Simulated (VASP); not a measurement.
# RbPd (P-6m2) in VASP: reference runs

Reference runs on RbPd: the cell as given and a disturbed copy.

All numbers are computed with VASP 6.6.1; they aren't measurements. Logs are shortened: lines on timing, memory, paths and dates and some standing lists are left out, and cuts for length are marked.

### 1 Starting point

It takes space group P-6m2 (No. 187, hexagonal). The conventional cell has a = 3.446 Å, b = 3.446 Å, c = 5.319 Å, α = 90.00°, β = 90.00°, γ = 120.00°. Rb (site symmetry -6m2) has 6 Pd at 3.32 Å and 6 Rb at 3.45 Å as nearest neighbours. Around Pd (site symmetry -6m2) lie 6 Rb at 3.32 Å and 6 Pd at 3.45 Å.

The cell was built by a generator and needn't be a form met in nature.

### 2 Single point, PBE

INCAR

```
SYSTEM = RbPd
PREC     = Accurate       ! precision mode
ENCUT    = 520            ! plane-wave cutoff, eV
EDIFF    = 1E-7           ! SCF threshold, eV
ISMEAR   = -1             ! smearing method
SIGMA    = 0.05           ! smearing width, eV
LREAL    = .FALSE.        ! projectors in reciprocal space
LASPH    = .TRUE.         ! aspherical terms in the spheres
NELM     = 80             ! most SCF steps
ALGO     = Normal         ! electronic algorithm
ISIF     = 2              ! what is computed and relaxed
LWAVE    = .FALSE.        ! write WAVECAR
LCHARG   = .FALSE.        ! write CHGCAR
GGA      = PE             ! functional
NBANDS   = 16             ! bands
```

KPOINTS

```
Automatic mesh
0
G
  9 9 5
  0 0 0
```

POSCAR

```
RbPd
1.0
    3.4459200000      0.0000000000      0.0000000000
   -1.7229600000      2.9842600000      0.0000000000
    0.0000000000      0.0000000000      5.3185500000
Rb Pd
1 1
Direct
    0.0000000000      0.0000000000      0.5000000000
    0.6666700000      0.3333300000      0.0000000000
```

Potentials or basis: VASP PAW PBE potentials, release 64 (Rb_sv, Pd).

The run is started by

```sh
> cat potpaw_PBE.64/Rb_sv/POTCAR potpaw_PBE.64/Pd/POTCAR > POTCAR
> mpirun -np 1 vasp_std > vasp.out
```

OUTCAR:

```text
SYSTEM = RbPd
   PREC = Accurate
   ENCUT = 520
   EDIFF = 1E-7
   ISMEAR = -1
   LREAL = .FALSE.
   LASPH = .TRUE.
   NELM = 80
   ISIF = 2
   GGA = PE

 ion  position               nearest neighbor table
   1  0.000  0.000  0.500-   2 3.32   2 3.32   2 3.32   2 3.32   2 3.32   2 3.32
   2  0.667  0.333  0.000-   1 3.32   1 3.32   1 3.32   1 3.32   1 3.32   1 3.32

  LATTYP: Found a hexagonal cell.
 ALAT       =     3.4459200000
 C/A-ratio  =     1.5434339741

  Lattice vectors:

 A1 = (   3.4459200000,   0.0000000000,   0.0000000000)
 A2 = (  -1.7229600000,   2.9842600000,   0.0000000000)
 A3 = (   0.0000000000,   0.0000000000,   5.3185500000)

Analysis of symmetry for initial positions (statically):
=====================================================================
 Subroutine PRICEL returns:
 Original cell was already a primitive cell.

 Routine SETGRP: Setting up the symmetry group for a
 hexagonal supercell.

 Subroutine GETGRP returns: Found  4 space group operations
 (whereof  4 operations were pure point group operations)
 out of a pool of 24 trial point group operations.

The static configuration has the point symmetry C_2v.

Analysis of symmetry for dynamics (positions and initial velocities):
=====================================================================
 Subroutine PRICEL returns:
 Original cell was already a primitive cell.

 Routine SETGRP: Setting up the symmetry group for a
 hexagonal supercell.

 Subroutine GETGRP returns: Found  4 space group operations
 (whereof  4 operations were pure point group operations)
 out of a pool of 24 trial point group operations.

The dynamic configuration has the point symmetry C_2v.

 Subroutine INISYM returns: Found  4 space group operations
 (whereof  4 operations are pure point group operations),
 and found     1 'primitive' translations

----------------------------------------------------------------------------------------

                                     Primitive cell

  volume of cell :      54.6934

  direct lattice vectors                    reciprocal lattice vectors
     3.445920000  0.000000000  0.000000000     0.290198263  0.167545723  0.000000000
    -1.722960000  2.984260000  0.000000000     0.000000000  0.335091446  0.000000000
     0.000000000  0.000000000  5.318550000     0.000000000  0.000000000  0.188021171

  length of vectors
[... 81 lines left out ...]
   NELM   =     80;   NELMIN=  2; NELMDL= -5     # of ELM steps
   EDIFF  = 0.1E-06   stopping-criterion for ELM
   LREAL  =      F    real-space projection
   EDIFFG = 0.1E-05   stopping-criterion for IOM
   NSW    =      0    number of steps for IOM
   IBRION =     -1    ionic relax: 0-MD 1-quasi-New 2-CG
   NFREE  =      0    steps in history (QN), initial steepest desc. (CG)
   ISIF   =      2    stress and relaxation
   ISYM   =      2    0-nonsym 1-usesym 2-fastsym
   POTIM  = 0.5000    time-step for ionic-motion
   TEBEG  =    0.0;   TEEND  =   0.0 temperature during run
   PSTRESS=    0.0 pullay stress
   NELECT =      19.0000    total number of electrons
   NUPDOWN=      -1.0000    fix difference up-down
   EMIN   =  10.00;   EMAX   =-10.00  energy-range for DOS
   EFERMI =   0.00;   METHOD = LEGACY
   ISMEAR =    -1;   SIGMA  =   0.05  broadening in eV -4-tet -1-fermi 0-gaus
   EFERMI_NEDOS =   21; number of points for ismear=-14 and -15
   IALGO  =     38    algorithm
   IMIX   =      4    mixing-type and parameters
     AMIX     =   0.40;   BMIX     =  1.00
     AMIX_MAG =   1.60;   BMIX_MAG =  1.00
  volume/ion in A,a.u.               =      27.35       184.54
  Fermi-wavevector in a.u.,A,eV,Ry     =   1.150838  2.174769 18.019950  1.324429
  Thomas-Fermi vector in A             =   2.287500
   LORBIT       =      0    0 simple, 1 ext, 2 COOP (PROOUT), +10 PAW based schemes
   GGA     = PE    functional components
   LHFCALC =     F    Hartree Fock is set to
   AEXX    =    0.0000 exact exchange contribution
   IVDW    =     0    specifies the selected vdW correction
   LEPSILON=     F    determine dielectric tensor
   LRPA    =     F    only Hartree local field effects (RPA)
 non-spin polarized calculation
  energy-cutoff  :      520.00
  volume of cell :       54.69
 maximum number of plane-waves:      1490
 NGX is ok and might be reduce to    28
   NGX = 13   NGY = 13   NGZ = 19

 number of electron      18.9999999 magnetization

 Free energy of the ion-electron system (eV)
  ---------------------------------------------------
  ext. energy  EPLUGINS =         0.00000000
  ---------------------------------------------------
  free energy    TOTEN  =        -5.22622741 eV

  energy without entropy =       -5.21718702  energy(sigma->0) =       -5.22170722

 E-fermi :   3.8513     XC(G=0):  -9.4545

 val. band max:        3.5317752984   @ k =   0.0000   0.0000   0.4000
 cond. band min:       3.8622371819   @ k =  -0.4444   0.3333   0.0000
 fundamental gap:      0.3304618834
 Fermi energy:         3.8512872378

 k-point     1 :       0.0000    0.0000    0.0000
  band No.  band energies     occupation
      1     -24.6951      2.00000
      2      -8.6907      2.00000
      3      -7.9628      2.00000
      4      -7.9628      2.00000
      5       0.1022      2.00000
      6       1.4614      2.00000
[... 433 lines left out ...]
      3      -8.8685      2.00000
      4      -8.2929      2.00000
      5       1.7159      2.00000
      6       1.7771      2.00000
[... 8 lines left out ...]
     15      10.4178      0.00000
     16      10.7917      0.00000

 [... further k-points ...]

------------------------ aborting loop because EDIFF is reached ----------------------------------------

  FORCE on cell =-STRESS in cart. coord.  units (eV):
  Direction    XX          YY          ZZ          XY          YZ          ZX
  --------------------------------------------------------------------------------------
  -------------------------------------------------------------------------------------
  Total        0.0212191      0.0211973      0.1223323     -0.0000189      0.0000000      0.0000000
  in kB        0.6215873      0.6209500      3.5835750     -0.0005539      0.0000000      0.0000000
  external PRESSURE =       1.6087041 kB  Pullay stress =       0.0000000 kB

 VOLUME and BASIS-vectors are now :
 -----------------------------------------------------------------------------
  energy-cutoff  :      520.00
  volume of cell :       54.69
      direct lattice vectors                 reciprocal lattice vectors
     3.445920000  0.000000000  0.000000000     0.290198263  0.167545723  0.000000000
    -1.722960000  2.984260000  0.000000000     0.000000000  0.335091446  0.000000000
     0.000000000  0.000000000  5.318550000     0.000000000  0.000000000  0.188021171

 POSITION                                       TOTAL-FORCE (eV/Angst)
 -----------------------------------------------------------------------------------
      0.00000      0.00000      2.65928         0.000007     -0.000004      0.000000
      1.72298      0.99474      0.00000        -0.000007      0.000004      0.000000
 -----------------------------------------------------------------------------------
    total drift:                                0.000005      0.000010      0.000000

  FREE ENERGIE OF THE ION-ELECTRON SYSTEM (eV)
  ---------------------------------------------------
  free  energy   TOTEN  =        -5.2262274084 eV

  energy  without entropy=       -5.2171870222  energy(sigma->0) =       -5.22170722
```

Wall time 57 s (1 thread of Intel Xeon Platinum 8488C (Sapphire Rapids), shared host); peak memory 0.22 GiB.

What came out:

| Item | Value |
| --- | --- |
| Free energy | -5.2262 eV |
| Pressure | 0.2 GPa |
| Band gap on the k mesh | none (metal or under the smearing width) |

### 3 Single point, PBE (atoms moved at random, drawn with an rms of 0.05 Å)

INCAR

```
SYSTEM = RbPd
ALGO = Normal ; EDIFF = 1E-7
ENCUT = 520 ; GGA = PE
ISIF = 2 ; ISMEAR = -1
LASPH = .TRUE. ; LCHARG = .FALSE.
LREAL = .FALSE. ; LWAVE = .FALSE.
NBANDS = 16 ; NELM = 60
PREC = Accurate ; SIGMA = 0.05
```

KPOINTS

```
k-points
0
G
  9 9 5
  0 0 0
```

POSCAR

```
RbPd
1.0
    3.4459200000      0.0000000000      0.0000000000
   -1.7229600000      2.9842600000      0.0000000000
    0.0000000000      0.0000000000      5.3185500000
Rb Pd
1 1
Direct
   -0.0006030000     -0.0042780000      0.4931380000
    0.6593560000      0.3416560000      0.0020620000
```

Potentials or basis: VASP PAW PBE potentials, release 64 (Rb_sv, Pd).

The run is started by

```sh
> cat potpaw_PBE.64/Rb_sv/POTCAR potpaw_PBE.64/Pd/POTCAR > POTCAR
> mpirun -np 1 vasp_std > vasp.out
```

It took 2.5 min on 1 thread of Intel Xeon Platinum 8488C (Sapphire Rapids), shared host; peak memory 0.31 GiB.

The run converged. Its results:

```yaml
Free_energy: -5.2231 eV
Pressure: 0.2 GPa
Largest_force: 0.110 eV/Å
Band_gap_on_the_k_mesh: none (metal or under the smearing width)
```

Forces on the atoms (eV/Å):
```
Rb  -0.014  0.013  0.108
Pd   0.014 -0.013 -0.108
```

Stress tensor (GPa, compression positive):
```
-0.03  0.14 -0.01
 0.14  0.20  0.01
-0.01  0.01  0.42
```

Levels at points of the mesh, in eV from the Fermi level:
| k point | band 7 | band 8 | band 9 | band 10 | band 11 | band 12 |
| --- | --- | --- | --- | --- | --- | --- |
| (0.00, 0.00, 0.00) | -1.67 | -1.67 | -1.38 | -1.36 | 2.00 | 3.24 |
